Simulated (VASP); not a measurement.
All values below come from PBEsol GGA, VASP's PBE PAW potentials (set 64) (plane waves; VASP 6.6.1).

VASP input:

POSCAR:
```
Mg
1
    1.5955127796    -2.7635096442     0.0000000000
    1.5955127796     2.7635096442     0.0000000000
    0.0000000000     0.0000000000     5.0915719757
Mg
2
Direct
  0.3333330000   0.6666670000   0.2500000000
  0.6666670000   0.3333330000   0.7500000000
```

KPOINTS:
```
Automatic mesh
0
Gamma
12 12 7
0 0 0
```

INCAR:
```
ALGO = Normal
EDIFF = 1E-8
EDIFFG = -0.001
ENCUT = 400
GGA = PS
IBRION = 1
ISIF = 2
ISMEAR = 1
LASPH = .TRUE.
LCHARG = .FALSE.
LREAL = .FALSE.
LWAVE = .FALSE.
NELM = 100
NSW = 30
PREC = Accurate
SIGMA = 0.1
SYSTEM = Mg
```

POTCAR, in this order: Mg (PBE.64 set). Program: vasp_std.

Output of the run:

File OUTCAR:
```
 ion  position               nearest neighbor table
   1  0.333  0.667  0.250-   2 3.14   2 3.14   2 3.14   2 3.14   2 3.14   2 3.14
   2  0.667  0.333  0.750-   1 3.14   1 3.14   1 3.14   1 3.14   1 3.14   1 3.14
  LATTYP: Found a hexagonal cell.
 ALAT       =     3.1910259453
 C/A-ratio  =     1.5955909049
 Subroutine PRICEL returns:
 Original cell was already a primitive cell.
 Subroutine GETGRP returns: Found 24 space group operations
The static configuration has the point symmetry D_3d.
 The point group associated with its full space group is D_6h.
The dynamic configuration has the point symmetry D_3d.
 Subroutine INISYM returns: Found 24 space group operations
 Subroutine IBZKPT returns following result:
 Found     76 irreducible k-points:

 Following reciprocal coordinates:
            Coordinates               Weight
  0.000000  0.000000  0.000000      1.000000
  0.083333 -0.000000  0.000000      6.000000
  0.166667 -0.000000  0.000000      6.000000
  0.250000 -0.000000  0.000000      6.000000
  0.333333 -0.000000  0.000000      6.000000
  0.416667 -0.000000  0.000000      6.000000
  0.500000 -0.000000  0.000000      3.000000
  0.083333  0.083333  0.000000      6.000000
  0.166667  0.083333  0.000000     12.000000
  0.250000  0.083333  0.000000     12.000000
  0.333333  0.083333  0.000000     12.000000
  0.416667  0.083333  0.000000     12.000000
  0.166667  0.166667  0.000000      6.000000
  0.250000  0.166667  0.000000     12.000000
  0.333333  0.166667  0.000000     12.000000
  0.416667  0.166667  0.000000      6.000000
  0.250000  0.250000  0.000000      6.000000
  0.333333  0.250000  0.000000     12.000000
  0.333333  0.333333  0.000000      2.000000
  0.000000  0.000000  0.142857      2.000000
  0.083333 -0.000000  0.142857     12.000000
  0.166667 -0.000000  0.142857     12.000000
...
```

OSZICAR:
```
       N       E                     dE             d eps       ncg     rms          rms(c)
DAV:   1    -0.704393217138E+00   -0.70439E+00   -0.11364E+03   912   0.387E+02
DAV:   2    -0.345327529133E+01   -0.27489E+01   -0.26839E+01  1242   0.277E+01
DAV:   3    -0.346897060062E+01   -0.15695E-01   -0.15698E-01  1290   0.293E+00
DAV:   4    -0.346901990979E+01   -0.49309E-04   -0.49309E-04  1230   0.131E-01
DAV:   5    -0.346902024526E+01   -0.33547E-06   -0.33539E-06  1296   0.800E-03    0.967E-01
DAV:   6    -0.345850941698E+01    0.10511E-01   -0.53152E-04  1086   0.217E-01    0.615E-01
DAV:   7    -0.344895979518E+01    0.95496E-02   -0.22491E-03   990   0.395E-01    0.313E-02
DAV:   8    -0.344896458079E+01   -0.47856E-05   -0.13642E-05  1464   0.320E-02    0.636E-03
DAV:   9    -0.344896420165E+01    0.37913E-06   -0.95850E-07  1104   0.616E-03    0.593E-04
DAV:  10    -0.344896406902E+01    0.13263E-06   -0.33168E-09  1326   0.457E-04    0.103E-04
DAV:  11    -0.344896406708E+01    0.19350E-08   -0.13242E-10   732   0.111E-04
   1 F= -.34489641E+01 E0= -.34491107E+01  d E =-.344896E+01
```

### OUTCAR
```
------------------------ aborting loop because EDIFF is reached ----------------------------------------
  FORCE on cell =-STRESS in cart. coord.  units (eV):
  Direction    XX          YY          ZZ          XY          YZ          ZX
  --------------------------------------------------------------------------------------
  Total        0.0136234      0.0136234      0.0008793      0.0000000      0.0000000      0.0000000
  in kB        0.4861320      0.4861321      0.0313777      0.0000000      0.0000000      0.0000000
  external PRESSURE =       0.3345473 kB  Pullay stress =       0.0000000 kB
  volume of cell :       44.90
      direct lattice vectors                 reciprocal lattice vectors
     1.595512780 -2.763509644  0.000000000     0.313378875 -0.180929349  0.000000000
     1.595512780  2.763509644  0.000000000     0.313378875  0.180929349  0.000000000
     0.000000000  0.000000000  5.091571976     0.000000000  0.000000000  0.196402998
 POSITION                                       TOTAL-FORCE (eV/Angst)
 -----------------------------------------------------------------------------------
      1.59551      0.92117      1.27289         0.000000      0.000000      0.000000
      1.59551     -0.92117      3.81868        -0.000000      0.000000      0.000000
 -----------------------------------------------------------------------------------
    total drift:                                0.000001     -0.000006      0.000001
  FREE ENERGIE OF THE ION-ELECTRON SYSTEM (eV)
  ---------------------------------------------------
  free  energy   TOTEN  =        -3.4489640671 eV

  energy  without entropy=       -3.4494038276  energy(sigma->0) =       -3.44911065

 reached required accuracy - stopping structural energy minimisation
```
(Selected blocks of OUTCAR.)

### OUTCAR
```
 val. band max:        2.5780808599   @ k =   0.1667   0.1667   0.0000

 cond. band min:       2.7031865925   @ k =   0.2500   0.0833   0.0000


 Fermi energy:         2.6086255298

 k-point     1 :       0.0000    0.0000    0.0000
  band No.  band energies     occupation
      1      -4.3167      2.00000
      2       1.0790      2.00000
      3       1.6361      2.00000
      4      13.5798      0.00000
      5      13.5798      0.00000
      6      13.7007      0.00000

 k-point     2 :       0.0833   -0.0000    0.0000
  band No.  band energies     occupation
      1      -4.1796      2.00000
      2       1.2037      2.00000
      3       1.7687      2.00000
      4      11.3163      0.00000
      5      12.3808      0.00000
      6      13.2289      0.00000

 k-point     3 :       0.1667   -0.0000    0.0000
  band No.  band energies     occupation
      1      -3.7694      2.00000
      2       1.5781      2.00000
      3       2.1606      2.00000
      4       8.7910      0.00000
      5      11.3497      0.00000
      6      12.0117      0.00000

 k-point     4 :       0.2500   -0.0000    0.0000
  band No.  band energies     occupation
      1      -3.0897      2.00000
      2       2.2029      2.00000
      3       2.7838     -0.03268
      4       6.4614      0.00000
      5      10.5488      0.00000
      6      10.7362      0.00000

 k-point     5 :       0.3333   -0.0000    0.0000
  band No.  band energies     occupation
      1      -2.1465      2.00000
      2       3.0786     -0.00000
      3       3.3653     -0.00000
      4       4.6308      0.00000
      5       9.1322      0.00000
      6       9.3308      0.00000

 k-point     6 :       0.4167   -0.0000    0.0000
  band No.  band energies     occupation
      1      -0.9484      2.00000
      2       2.1281      2.00000
      3       4.2041     -0.00000
      4       5.0676      0.00000
      5       7.2469      0.00000
      6       7.8257      0.00000
...
```

The compound is Mg in the hcp structure. It was relaxed first. The start is the result of an earlier pass. Its c/a ratio of 1.596 is clearly below the measured one and shouldn't be taken as PBEsol's converged value: in hcp Mg the ratio is sensitive to the k-mesh and smearing, and only one setting of each is shown here.
